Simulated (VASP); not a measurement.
OSZICAR of a VASP run on Li2S (antifluorite):

OSZICAR:
```
       N       E                     dE             d eps       ncg     rms          rms(c)
DAV:   1     0.439406556214E+02    0.43941E+02   -0.55842E+03   320   0.116E+03
DAV:   2    -0.586642569511E+01   -0.49807E+02   -0.48168E+02   404   0.203E+02
DAV:   3    -0.120185283164E+02   -0.61521E+01   -0.61343E+01   568   0.598E+01
DAV:   4    -0.122923491942E+02   -0.27382E+00   -0.27360E+00   470   0.140E+01
DAV:   5    -0.123007392395E+02   -0.83900E-02   -0.83885E-02   494   0.224E+00    0.384E+00
DAV:   6    -0.119985970097E+02    0.30214E+00   -0.68487E-01   348   0.375E+00    0.294E+00
DAV:   7    -0.119843492767E+02    0.14248E-01   -0.19507E-01   458   0.221E+00    0.177E+00
DAV:   8    -0.119956351785E+02   -0.11286E-01   -0.34018E-02   420   0.128E+00    0.552E-01
DAV:   9    -0.119949457878E+02    0.68939E-03   -0.22292E-03   436   0.276E-01    0.220E-01
DAV:  10    -0.119955864131E+02   -0.64063E-03   -0.14811E-03   356   0.237E-01    0.126E-01
DAV:  11    -0.119955768458E+02    0.95673E-05   -0.79559E-05   466   0.668E-02    0.360E-02
DAV:  12    -0.119955837297E+02   -0.68839E-05   -0.93302E-06   354   0.230E-02    0.520E-03
DAV:  13    -0.119955832642E+02    0.46551E-06   -0.29921E-06   456   0.107E-02
   1 F= -.11995583E+02 E0= -.11995583E+02  d E =-.216954E-14
```

Q: Which electronic solver shows in the log?

A: It is blocked Davidson (ALGO = Normal, or the opening steps of other solvers). The INCAR had ALGO = Normal.

Q: Can the final energy be trusted as converged?

A: The calculation finished and met its thresholds. It stopped with EDIFF = 1E-6, NELM = 100 (PBE GGA, plane waves, VASP's PBE PAW potentials (set 64)).

The compound is Li2S in the antifluorite structure. The cell was not relaxed at this level.
